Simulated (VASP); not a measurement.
All values below come from AM05 GGA, VASP's PBE PAW potentials (set 64) (plane waves; VASP 6.6.1).

The input files of a VASP run:

### INCAR
```
# general
SYSTEM =TaC
PREC   =Accurate
ENCUT  =520
LREAL  =.FALSE.
LASPH  =.TRUE.

# electronic loop
EDIFF  =1E-7
NELM   =100
ALGO   =Normal
LMAXMIX=6

# smearing
ISMEAR =1
SIGMA  =0.1

# functional
GGA    =AM

# ions
ISIF   =2

# output
LWAVE  =.FALSE.
LCHARG =.FALSE.
```

File KPOINTS:
```
Regular mesh
0
Gamma
 14 14 14
```

File POSCAR:
```
TaC
1
    0.0000000000     2.1952928807     2.1952928807
    2.1952928807     0.0000000000     2.1952928807
    2.1952928807     2.1952928807     0.0000000000
Ta C
1 1
Direct
  0.0000000000   0.0000000000   0.0000000000
  0.5000000000   0.5000000000   0.5000000000
```

POTCAR, in this order: Ta_pv C (PBE.64 set). Program: vasp_std.

Output of the run:

### OSZICAR
```
       N       E                     dE             d eps       ncg     rms          rms(c)
DAV:   1     0.764071984889E+02    0.76407E+02   -0.82916E+03  2288   0.135E+03
DAV:   2    -0.230686013799E+02   -0.99476E+02   -0.95786E+02  2617   0.322E+02
DAV:   3    -0.261644754548E+02   -0.30959E+01   -0.30449E+01  2936   0.508E+01
DAV:   4    -0.262035112590E+02   -0.39036E-01   -0.38812E-01  2639   0.524E+00
DAV:   5    -0.262042328285E+02   -0.72157E-03   -0.71565E-03  2867   0.522E-01    0.275E+01
DAV:   6    -0.231586123928E+02    0.30456E+01   -0.13339E+01  2479   0.302E+01    0.111E+01
DAV:   7    -0.230998396121E+02    0.58773E-01   -0.26367E-01  2521   0.483E+00    0.640E+00
DAV:   8    -0.230711228873E+02    0.28717E-01   -0.55363E-02  2435   0.216E+00    0.317E-01
DAV:   9    -0.230702519380E+02    0.87095E-03   -0.68427E-03  2598   0.558E-01    0.158E-01
DAV:  10    -0.230700773520E+02    0.17459E-03   -0.10317E-03  2558   0.329E-01    0.247E-02
DAV:  11    -0.230700694595E+02    0.78924E-05   -0.35988E-05  2661   0.697E-02    0.159E-02
DAV:  12    -0.230700689042E+02    0.55528E-06   -0.29971E-06  2738   0.190E-02    0.512E-03
DAV:  13    -0.230700688449E+02    0.59349E-07   -0.11537E-07  1466   0.442E-03
   1 F= -.23070069E+02 E0= -.23070014E+02  d E =-.164306E-03
```

**OUTCAR**
```
------------------------ aborting loop because EDIFF is reached ----------------------------------------
  FORCE on cell =-STRESS in cart. coord.  units (eV):
  Direction    XX          YY          ZZ          XY          YZ          ZX
  --------------------------------------------------------------------------------------
  Total        1.4818975      1.4818975      1.4818975      0.0000000      0.0000000     -0.0000000
  in kB      112.2073634    112.2073634    112.2073634      0.0000000      0.0000000     -0.0000000
  external PRESSURE =     112.2073634 kB  Pullay stress =       0.0000000 kB
  volume of cell :       21.16
      direct lattice vectors                 reciprocal lattice vectors
     0.000000000  2.195292881  2.195292881    -0.227760043  0.227760043  0.227760043
     2.195292881  0.000000000  2.195292881     0.227760043 -0.227760043  0.227760043
     2.195292881  2.195292881  0.000000000     0.227760043  0.227760043 -0.227760043
  FREE ENERGIE OF THE ION-ELECTRON SYSTEM (eV)
  ---------------------------------------------------
  free  energy   TOTEN  =       -23.0700688449 eV

  energy  without entropy=      -23.0699045389  energy(sigma->0) =      -23.07001408
```
(Selected blocks of OUTCAR.)

**OUTCAR**
```
 val. band max:        8.7341392413   @ k =  -0.2143   0.1429   0.0000

 cond. band min:       8.8005829682   @ k =   0.1429   0.0714   0.0000


 Fermi energy:         8.7757561438

 k-point     1 :       0.0000    0.0000    0.0000
  band No.  band energies     occupation
      1     -26.1998      2.00000
      2     -26.1998      2.00000
      3     -26.1998      2.00000
      4      -6.4117      2.00000
      5       7.2404      2.00000
      6       7.2404      2.00000
      7       7.2404      2.00000
      8       8.2126      2.00000
      9       8.2126      2.00000
     10       8.2126      2.00000
     11       9.3705     -0.00000

 k-point     2 :       0.0714    0.0000    0.0000
  band No.  band energies     occupation
      1     -26.2449      2.00000
      2     -26.2042      2.00000
      3     -26.2042      2.00000
      4      -6.2563      2.00000
      5       6.5001      2.00000
      6       6.8979      2.00000
      7       6.8979      2.00000
      8       7.7771      2.00000
      9       7.7771      2.00000
     10       8.6482      2.07018
     11      10.4529     -0.00000

 k-point     3 :       0.1429    0.0000    0.0000
  band No.  band energies     occupation
      1     -26.3694      2.00000
      2     -26.2165      2.00000
      3     -26.2165      2.00000
      4      -5.8072      2.00000
      5       5.2615      2.00000
      6       5.8364      2.00000
      7       5.8364      2.00000
      8       8.0709      2.00000
      9       8.0709      2.00000
     10       9.1223     -0.00001
     11      12.1147      0.00000

 k-point     4 :       0.2143    0.0000    0.0000
  band No.  band energies     occupation
      1     -26.5444      2.00000
      2     -26.2341      2.00000
      3     -26.2341      2.00000
      4      -5.1115      2.00000
      5       3.9407      2.00000
      6       4.8317      2.00000
      7       4.8317      2.00000
      8       8.7160      1.83799
      9       8.7160      1.83799
...
```

Unless said otherwise, spin-orbit coupling is left out, though it shifts the bands of the heavy elements here.

The compound is TaC in the rock salt structure. This cell is one point of a volume scan, at 0.97 of the reference volume. The electron count is odd and the run is not spin-polarised, which forces a metal.
